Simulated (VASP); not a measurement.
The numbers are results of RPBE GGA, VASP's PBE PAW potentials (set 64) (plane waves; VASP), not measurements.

Input for VASP

File KPOINTS:
```
K-points
0
G
  7 7 7
0 0 0
```

**POSCAR**
```
MgSe
1
   -0.0000000000     2.7782435917     2.7782435917
    2.7782435917     0.0000000000     2.7782435917
    2.7782435917     2.7782435917    -0.0000000000
Mg Se
1 1
Direct
  0.0000000000   0.0000000000   0.0000000000
  0.5000000000   0.5000000000   0.5000000000
```

INCAR:
```
! general
SYSTEM =MgSe
PREC   =Accurate
ENCUT  =520
LREAL  =.FALSE.
LASPH  =.TRUE.   ! aspherical one-centre terms

! electronic loop
EDIFF  =1E-6   ! SCF stop (eV)
NELM   =100
ALGO   =Normal
LMAXMIX=4

! smearing
ISMEAR =0
SIGMA  =0.05

! functional
GGA    =RP   ! RPBE

! ions
IBRION =2   ! conjugate gradients
NSW    =60
ISIF   =3
EDIFFG =-0.01

! output
LWAVE  =.FALSE.
LCHARG =.FALSE.
```

POTCAR, in this order: Mg Se (PBE.64 set). Program: vasp_std.

Output

**OSZICAR**
```
       N       E                     dE             d eps       ncg     rms          rms(c)
DAV:   1     0.254791641834E+02    0.25479E+02   -0.34689E+03   328   0.790E+02
DAV:   2    -0.613387064295E+01   -0.31613E+02   -0.29620E+02   408   0.101E+02
DAV:   3    -0.725725061281E+01   -0.11234E+01   -0.11234E+01   384   0.262E+01
DAV:   4    -0.726154690868E+01   -0.42963E-02   -0.42963E-02   520   0.186E+00
DAV:   5    -0.726154928231E+01   -0.23736E-05   -0.23736E-05   360   0.326E-02    0.305E+00
DAV:   6    -0.699797208597E+01    0.26358E+00   -0.55938E-01   352   0.351E+00    0.198E+00
DAV:   7    -0.695596573821E+01    0.42006E-01   -0.24942E-01   408   0.256E+00    0.972E-01
DAV:   8    -0.695690953265E+01   -0.94379E-03   -0.12350E-02   336   0.853E-01    0.206E-01
DAV:   9    -0.695689971090E+01    0.98218E-05   -0.12899E-04   480   0.914E-02    0.136E-01
DAV:  10    -0.695696226487E+01   -0.62554E-04   -0.26687E-04   416   0.104E-01    0.397E-02
DAV:  11    -0.695695307760E+01    0.91873E-05   -0.42349E-05   344   0.320E-02    0.171E-02
DAV:  12    -0.695695320842E+01   -0.13082E-06   -0.79922E-06   392   0.155E-02
   1 F= -.69569532E+01 E0= -.69569532E+01  d E =-.695695E+01
```

OUTCAR:
```
------------------------ aborting loop because EDIFF is reached ----------------------------------------
  FORCE on cell =-STRESS in cart. coord.  units (eV):
  Direction    XX          YY          ZZ          XY          YZ          ZX
  --------------------------------------------------------------------------------------
  Total        0.0101580      0.0101580      0.0101580      0.0000000     -0.0000000      0.0000000
  in kB        0.3794700      0.3794700      0.3794700      0.0000000     -0.0000000      0.0000000
  external PRESSURE =       0.3794700 kB  Pullay stress =       0.0000000 kB
  volume of cell :       42.89
      direct lattice vectors                 reciprocal lattice vectors
     0.000000000  2.778243592  2.778243592    -0.179969820  0.179969820  0.179969820
     2.778243592  0.000000000  2.778243592     0.179969820 -0.179969820  0.179969820
     2.778243592  2.778243592  0.000000000     0.179969820  0.179969820 -0.179969820
 POSITION                                       TOTAL-FORCE (eV/Angst)
 -----------------------------------------------------------------------------------
      0.00000      0.00000      0.00000         0.000000      0.000000      0.000000
      2.77824      2.77824      2.77824        -0.000000     -0.000000      0.000000
 -----------------------------------------------------------------------------------
    total drift:                               -0.000000     -0.000000      0.000000
  FREE ENERGIE OF THE ION-ELECTRON SYSTEM (eV)
  ---------------------------------------------------
  free  energy   TOTEN  =        -6.9569532084 eV

  energy  without entropy=       -6.9569532084  energy(sigma->0) =       -6.95695321

 reached required accuracy - stopping structural energy minimisation
```
(Selected blocks of OUTCAR.)

The compound is MgSe in the rock salt structure. It was relaxed first, which changed the volume by +5 %. The start is the result of an earlier pass.
